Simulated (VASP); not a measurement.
Computed with rev-vdW-DF2, VASP's PBE PAW potentials (set 64) (plane waves; VASP 6.6.1).

VASP input:

**POSCAR**
```
PbO2
1.0
  4.9936779022   0.0000000000   0.0000000000
  0.0000000000   4.9936779022   0.0000000000
  0.0000000000   0.0000000000   3.4168354417
Pb O
2 4
Cartesian
  4.9936779022   4.9936779022   0.0000000000
  2.4968389511   2.4968389511   1.7084177208
  1.5351074308   1.5351074308   0.0000000000
  4.0319463819   0.9617315203   1.7084177208
  0.9617315203   4.0319463819   1.7084177208
  3.4585704714   3.4585704714   0.0000000000
```

### KPOINTS
```
Automatic mesh
0
Gamma
  4 4 6
0 0 0
```

**INCAR**
```
SYSTEM = PbO2
PREC = Accurate
ENCUT = 520
EDIFF = 1E-6
NELM = 100
ALGO = Normal
LREAL = .FALSE.
LASPH = .TRUE.
ISMEAR = 0
SIGMA = 0.05
GGA = MK
PARAM1 = 0.1234568
PARAM2 = 0.7114
ZAB_VDW = -1.8867
LUSE_VDW = .TRUE.
AGGAC = 0.0
LMAXMIX = 4
LWAVE = .FALSE.
LCHARG = .FALSE.
IBRION = 2
ISIF = 3
NSW = 60
EDIFFG = -0.02
```

POTCAR, in this order: Pb_d O (PBE.64 set). Program: vasp_std.

The resulting files:

OSZICAR:
```
       N       E                     dE             d eps       ncg     rms          rms(c)
DAV:   1     0.704880427720E+03    0.70488E+03   -0.26386E+04  1488   0.204E+03
DAV:   2     0.686799494104E+02   -0.63620E+03   -0.61305E+03  1649   0.554E+02
DAV:   3    -0.225775903710E+02   -0.91258E+02   -0.89700E+02  1892   0.230E+02
DAV:   4    -0.265604021651E+02   -0.39828E+01   -0.39705E+01  1863   0.516E+01
DAV:   5    -0.267020796153E+02   -0.14168E+00   -0.14165E+00  1961   0.919E+00    0.140E+01
DAV:   6    -0.209701113566E+02    0.57320E+01   -0.26283E+01  2285   0.573E+01    0.453E+00
DAV:   7    -0.209742878102E+02   -0.41765E-02   -0.17934E+00  1750   0.108E+01    0.271E+00
DAV:   8    -0.209552853123E+02    0.19002E-01   -0.51111E-01  2336   0.701E+00    0.124E+00
DAV:   9    -0.209239387922E+02    0.31347E-01   -0.12857E-01  2418   0.446E+00    0.139E-01
DAV:  10    -0.209253323898E+02   -0.13936E-02   -0.10525E-02  1670   0.592E-01    0.863E-02
DAV:  11    -0.209253308434E+02    0.15464E-05   -0.24307E-04  2234   0.137E-01    0.379E-02
DAV:  12    -0.209253188086E+02    0.12035E-04   -0.25331E-05  2263   0.442E-02    0.173E-02
DAV:  13    -0.209253133833E+02    0.54253E-05   -0.21360E-05  2027   0.524E-02    0.244E-03
DAV:  14    -0.209253139580E+02   -0.57473E-06   -0.25710E-06  1499   0.135E-02
   1 F= -.20925314E+02 E0= -.20925295E+02  d E =-.209253E+02
       N       E                     dE             d eps       ncg     rms          rms(c)
DAV:   1    -0.216460860225E+02   -0.72077E+00   -0.25039E+01  1869   0.801E+01    0.532E+00
DAV:   2    -0.210357803453E+02    0.61031E+00   -0.18915E+00  1914   0.174E+01    0.166E+00
DAV:   3    -0.209357480309E+02    0.10003E+00   -0.24830E-01  1934   0.120E+01    0.435E-01
DAV:   4    -0.209309657655E+02    0.47823E-02   -0.46698E-02  2374   0.337E+00    0.125E-01
DAV:   5    -0.209311223978E+02   -0.15663E-03   -0.56610E-03  1918   0.768E-01    0.597E-02
DAV:   6    -0.209310128719E+02    0.10953E-03   -0.41885E-04  2092   0.463E-01    0.174E-02
DAV:   7    -0.209310010445E+02    0.11827E-04   -0.10245E-04  2211   0.102E-01    0.354E-03
DAV:   8    -0.209310012861E+02   -0.24164E-06   -0.35354E-06  1578   0.145E-02
   2 F= -.20931001E+02 E0= -.20930971E+02  d E =-.568733E-02
       N       E                     dE             d eps       ncg     rms          rms(c)
DAV:   1    -0.211033801745E+02   -0.17238E+00   -0.52284E+00  1869   0.350E+01    0.251E+00
DAV:   2    -0.209671369682E+02    0.13624E+00   -0.41252E-01  1936   0.800E+00    0.778E-01
DAV:   3    -0.209462707057E+02    0.20866E-01   -0.56575E-02  1980   0.538E+00    0.194E-01
DAV:   4    -0.209454675845E+02    0.80312E-03   -0.91996E-03  2359   0.147E+00    0.573E-02
DAV:   5    -0.209455553591E+02   -0.87775E-04   -0.10201E-03  1892   0.307E-01    0.217E-02
DAV:   6    -0.209455433701E+02    0.11989E-04   -0.77744E-05  2061   0.208E-01    0.763E-03
DAV:   7    -0.209455381201E+02    0.52501E-05   -0.18644E-05  2177   0.372E-02    0.164E-03
DAV:   8    -0.209455382979E+02   -0.17784E-06   -0.40072E-07   989   0.676E-03
   3 F= -.20945538E+02 E0= -.20945514E+02  d E =-.202243E-01
       N       E                     dE             d eps       ncg     rms          rms(c)
DAV:   1    -0.209456133181E+02   -0.75198E-04   -0.27877E-03  1876   0.823E-01    0.571E-02
DAV:   2    -0.209455426493E+02    0.70669E-04   -0.21343E-04  1973   0.183E-01    0.178E-02
DAV:   3    -0.209455315282E+02    0.11121E-04   -0.28791E-05  1862   0.125E-01    0.454E-03
DAV:   4    -0.209455315229E+02    0.52887E-08   -0.50469E-06  1491   0.342E-02
   4 F= -.20945532E+02 E0= -.20945507E+02  d E =-.202176E-01
       N       E                     dE             d eps       ncg     rms          rms(c)
DAV:   1    -0.209455668615E+02   -0.35333E-04   -0.25011E-02  1598   0.102E+00    0.354E-02
DAV:   2    -0.209456203631E+02   -0.53502E-04   -0.67521E-04  1972   0.190E-01    0.203E-02
DAV:   3    -0.209456161924E+02    0.41707E-05   -0.11868E-05  2012   0.409E-02    0.107E-02
DAV:   4    -0.209456145093E+02    0.16831E-05   -0.26098E-06  1275   0.244E-02    0.144E-03
DAV:   5    -0.209456145012E+02    0.80599E-08   -0.12396E-06   845   0.126E-02
   5 F= -.20945615E+02 E0= -.20945590E+02  d E =-.829784E-04
```

### OUTCAR
```
------------------------ aborting loop because EDIFF is reached ----------------------------------------
  FORCE on cell =-STRESS in cart. coord.  units (eV):
  Direction    XX          YY          ZZ          XY          YZ          ZX
  --------------------------------------------------------------------------------------
  Total        0.0170941      0.0170941      0.0626150      0.0000000      0.0000000      0.0000000
  in kB        0.3144024      0.3144024      1.1516417      0.0000000      0.0000000      0.0000000
  external PRESSURE =       0.5934822 kB  Pullay stress =       0.0000000 kB
  volume of cell :       87.11
      direct lattice vectors                 reciprocal lattice vectors
     5.024802005 -0.000000000  0.000000000     0.199012817  0.000000000  0.000000000
    -0.000000000  5.024802005  0.000000000     0.000000000  0.199012817  0.000000000
     0.000000000  0.000000000  3.450116922     0.000000000  0.000000000  0.289845249
 POSITION                                       TOTAL-FORCE (eV/Angst)
 -----------------------------------------------------------------------------------
      0.00000      0.00000      0.00000         0.000000     -0.000000      0.000000
      2.51240      2.51240      1.72506         0.000000     -0.000000      0.000000
      1.54450      1.54450      3.45012         0.006234      0.006234      0.000000
      4.05690      0.96790      1.72506         0.006234     -0.006234      0.000000
      0.96790      4.05690      1.72506        -0.006234      0.006234      0.000000
      3.48030      3.48030      0.00000        -0.006234     -0.006234      0.000000
 -----------------------------------------------------------------------------------
    total drift:                                0.000000      0.000000     -0.000000
  FREE ENERGIE OF THE ION-ELECTRON SYSTEM (eV)
  ---------------------------------------------------
  free  energy   TOTEN  =       -20.9456145012 eV

  energy  without entropy=      -20.9455658013  energy(sigma->0) =      -20.94559015

 reached required accuracy - stopping structural energy minimisation
```
(Selected blocks of OUTCAR.)

CONTCAR:
```
PbO2
   1.00000000000000
     5.0248020054699554   -0.0000000000000000    0.0000000000000000
    -0.0000000000000000    5.0248020054699554    0.0000000000000000
     0.0000000000000000    0.0000000000000000    3.4501169220826706
  Pb              O
     2     4
Direct
     0.0000000000000000    0.0000000000000000    0.0000000000000000
     0.5000000000000000    0.5000000000000000    0.5000000000000000
     0.3073757314863843    0.3073757314863843    1.0000000000000000
     0.8073757314863844    0.1926242685136156    0.5000000000000000
     0.1926242685136156    0.8073757314863844    0.5000000000000000
     0.6926242685136156    0.6926242685136156    0.0000000000000000
```

File OUTCAR:
```
 val. band max:        3.6866543852   @ k =   0.0000   0.0000   0.1667

 cond. band min:       3.8554785893   @ k =   0.0000   0.0000   0.0000


 Fermi energy:         3.7757620484

 k-point     1 :       0.0000    0.0000    0.0000
  band No.  band energies     occupation
      1     -14.2205      2.00000
      2     -14.1580      2.00000
      3     -12.5356      2.00000
      4     -12.5356      2.00000
      5     -11.7030      2.00000
      6     -11.5248      2.00000
      7     -11.4906      2.00000
      8     -11.4906      2.00000
      9     -11.3350      2.00000
     10     -11.2334      2.00000
     11     -11.2020      2.00000
     12     -11.1745      2.00000
     13     -11.1745      2.00000
     14      -9.1427      2.00000
     15      -4.2084      2.00000
     16       0.5134      2.00000
     17       0.6046      2.00000
     18       0.6046      2.00000
     19       1.6472      2.00000
     20       1.7619      2.00000
     21       2.0747      2.00000
     22       3.0294      2.00000
     23       3.1411      2.00000
     24       3.1411      2.00000
     25       3.2137      2.00000
     26       3.2137      2.00000
     27       3.8555      0.02415
     28       7.7127      0.00000
     29       9.4759      0.00000
     30       9.4759      0.00000
     31      13.1989      0.00000

 k-point     2 :       0.2500    0.0000    0.0000
  band No.  band energies     occupation
      1     -14.0696      2.00000
      2     -14.0564      2.00000
      3     -12.9890      2.00000
      4     -12.8395      2.00000
      5     -11.4836      2.00000
      6     -11.4832      2.00000
      7     -11.4464      2.00000
      8     -11.3615      2.00000
      9     -11.3110      2.00000
     10     -11.2183      2.00000
     11     -11.1835      2.00000
     12     -11.1831      2.00000
     13     -10.9581      2.00000
     14      -9.3806      2.00000
     15      -3.8135      2.00000
     16      -0.8979      2.00000
     17       0.7243      2.00000
...
```

Energy and stress use the plane-wave basis of the starting cell. Unless said otherwise, spin-orbit coupling is left out, though it shifts the bands of the heavy elements here. The band edges are the extremes on the 4 × 4 × 6 mesh alone, so the gap between them is an upper bound: a finer mesh can narrow or close it.

The compound is PbO2 in the rutile structure. This run relaxes it. Symmetry was kept, so distortions that lower it aren't found.
